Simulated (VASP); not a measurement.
Output of a VASP run:

OSZICAR:
```
...
       N       E                     dE             d eps       ncg     rms          rms(c)
DAV:   1    -0.443279158498E+01    0.94581E-03   -0.19144E+00   256   0.524E+00    0.121E-01
DAV:   2    -0.443690101887E+01   -0.41094E-02   -0.44302E-02   264   0.836E-01    0.621E-02
DAV:   3    -0.443689005147E+01    0.10967E-04   -0.53527E-04   312   0.933E-02    0.436E-02
DAV:   4    -0.443685130293E+01    0.38749E-04   -0.88602E-05   312   0.415E-02    0.260E-02
DAV:   5    -0.443684627700E+01    0.50259E-05   -0.55605E-05   272   0.298E-02
   4 F= -.44368463E+01 E0= -.44358111E+01  d E =-.528105E-02
       N       E                     dE             d eps       ncg     rms          rms(c)
DAV:   1    -0.442649631260E+01    0.10355E-01   -0.76620E+00   256   0.105E+01    0.252E-01
DAV:   2    -0.444306689910E+01   -0.16571E-01   -0.17975E-01   264   0.168E+00    0.120E-01
DAV:   3    -0.444303119032E+01    0.35709E-04   -0.21736E-03   312   0.189E-01    0.839E-02
DAV:   4    -0.444288537525E+01    0.14582E-03   -0.30580E-04   312   0.768E-02    0.513E-02
DAV:   5    -0.444285735478E+01    0.28020E-04   -0.18976E-04   296   0.552E-02    0.223E-02
DAV:   6    -0.444286739210E+01   -0.10037E-04   -0.46365E-05   296   0.288E-02    0.856E-03
DAV:   7    -0.444286577788E+01    0.16142E-05   -0.20457E-05   224   0.196E-02
   5 F= -.44428658E+01 E0= -.44417982E+01  d E =-.113006E-01
       N       E                     dE             d eps       ncg     rms          rms(c)
DAV:   1    -0.438622612378E+01    0.56641E-01   -0.30568E+01   256   0.209E+01    0.510E-01
DAV:   2    -0.445428265338E+01   -0.68057E-01   -0.73505E-01   264   0.342E+00    0.245E-01
DAV:   3    -0.445405231224E+01    0.23034E-03   -0.88869E-03   312   0.385E-01    0.173E-01
DAV:   4    -0.445344871214E+01    0.60360E-03   -0.11382E-03   312   0.147E-01    0.110E-01
DAV:   5    -0.445328575406E+01    0.16296E-03   -0.62229E-04   304   0.101E-01    0.546E-02
DAV:   6    -0.445329312216E+01   -0.73681E-05   -0.31975E-04   304   0.773E-02    0.154E-02
DAV:   7    -0.445329527180E+01   -0.21496E-05   -0.67223E-05   280   0.349E-02
   6 F= -.44532953E+01 E0= -.44521192E+01  d E =-.217300E-01
       N       E                     dE             d eps       ncg     rms          rms(c)
DAV:   1    -0.417807572958E+01    0.27522E+00   -0.12039E+02   256   0.414E+01    0.109E+00
DAV:   2    -0.447235264444E+01   -0.29428E+00   -0.32008E+00   272   0.718E+00    0.510E-01
DAV:   3    -0.447097456014E+01    0.13781E-02   -0.38213E-02   312   0.815E-01    0.371E-01
DAV:   4    -0.446829416554E+01    0.26804E-02   -0.48529E-03   312   0.301E-01    0.237E-01
DAV:   5    -0.446761942735E+01    0.67474E-03   -0.16317E-03   320   0.162E-01    0.139E-01
DAV:   6    -0.446736512391E+01    0.25430E-03   -0.18695E-03   304   0.187E-01    0.280E-02
DAV:   7    -0.446742115055E+01   -0.56027E-04   -0.26314E-04   280   0.639E-02    0.177E-02
DAV:   8    -0.446743419640E+01   -0.13046E-04   -0.48042E-05   304   0.281E-02    0.873E-03
DAV:   9    -0.446747871475E+01   -0.44518E-04   -0.28008E-05   200   0.164E-02    0.352E-03
DAV:  10    -0.446751063537E+01   -0.31921E-04   -0.84633E-06   200   0.677E-03    0.250E-03
DAV:  11    -0.446753849123E+01   -0.27856E-04   -0.79907E-06   192   0.495E-03    0.153E-03
DAV:  12    -0.446755375088E+01   -0.15260E-04   -0.43634E-06   184   0.338E-03    0.785E-04
DAV:  13    -0.446755838558E+01   -0.46347E-05   -0.85084E-07   184   0.213E-03
   7 F= -.44675584E+01 E0= -.44662197E+01  d E =-.359932E-01
```

OUTCAR:
```
------------------------ aborting loop because EDIFF is reached ----------------------------------------
  FORCE on cell =-STRESS in cart. coord.  units (eV):
  Direction    XX          YY          ZZ          XY          YZ          ZX
  --------------------------------------------------------------------------------------
  Total        0.0150170      0.0150170     -0.2144130      0.0000000      0.0000000      0.0000000
  in kB        0.0142519      0.0142519     -0.2034891      0.0000000      0.0000000      0.0000000
  external PRESSURE =      -0.0583284 kB  Pullay stress =       0.0000000 kB
  volume of cell :     1688.19
      direct lattice vectors                 reciprocal lattice vectors
     8.696813140  0.000000000  0.000000000     0.114984648  0.066386409  0.000000000
    -4.348406066  7.531661163  0.000000000     0.000000000  0.132772834  0.000000000
     0.000000000  0.000000000 25.773283642     0.000000000  0.000000000  0.038799868
 POSITION                                       TOTAL-FORCE (eV/Angst)
 -----------------------------------------------------------------------------------
     -0.00000      5.02111      8.71899         0.000000      0.000000      0.025450
      0.00000      0.00000     10.31699        -0.000000      0.000000     -0.001962
      4.34841      2.51055     11.81289        -0.000000      0.000000     -0.015693
     -0.00000      5.02111     13.96039         0.000000      0.000000      0.015693
      0.00000      0.00000     15.45629        -0.000000     -0.000000      0.001962
      4.34841      2.51055     17.05429        -0.000000      0.000000     -0.025450
 -----------------------------------------------------------------------------------
    total drift:                                0.000000     -0.000000      0.000000
  FREE ENERGIE OF THE ION-ELECTRON SYSTEM (eV)
  ---------------------------------------------------
  free  energy   TOTEN  =        -4.4675583856 eV

  energy  without entropy=       -4.4635422098  energy(sigma->0) =       -4.46621966

 reached required accuracy - stopping structural energy minimisation
```
(Selected blocks of OUTCAR.)

### POSCAR
```
Cs(111) slab
1
    8.6968131405    -0.0000000000     0.0000000000
   -4.3484060662     7.5316611631     0.0000000000
   -0.0000000000     0.0000000000    25.7732836416
Cs
6
Direct
  0.3333330000   0.6666670000   0.3278030000
  0.0000000000   0.0000000000   0.3966820000
  0.6666670000   0.3333330000   0.4655610000
  0.3333330000   0.6666670000   0.5344390000
  0.0000000000   0.0000000000   0.6033180000
  0.6666670000   0.3333330000   0.6721970000
```

Task: Reconstruct the remaining input files.

Result: This is not unique; one that fits is the input of the run itself, PBE GGA, plane waves, VASP's PBE PAW potentials (set 64).

KPOINTS:
```
K-points
0
gamma
 4 4 1
0 0 0
```

**INCAR**
```
NELMIN  =  4
DIPOL  =  0.5 0.5 0.5
EDIFF  =  1E-5   # SCF stop (eV)
LREAL  =  F
IBRION  =  2   # conjugate gradients
SIGMA  =  0.1   # width (eV)
LASPH  =  T
PREC  =  Normal
GGA  =  PE
LWAVE  =  T
LCHARG  =  F
NELM  =  100
NSW  =  50
EDIFFG  =  -0.03
ISMEAR  =  1   # Methfessel-Paxton
IDIPOL  =  3
ENCUT  =  400   # plane-wave cut-off (eV)
ALGO  =  Normal
ISIF  =  2
LMAXMIX  =  4   # l cut-off of mixed one-centre charges
SYSTEM  =  Cs(111) slab
LDIPOL  =  T
```

POTCAR, in this order: Cs_sv (PBE.64 set). Program: vasp_std.

The cell is a thin slab with vacuum, built from Cs (bcc): (111) face.
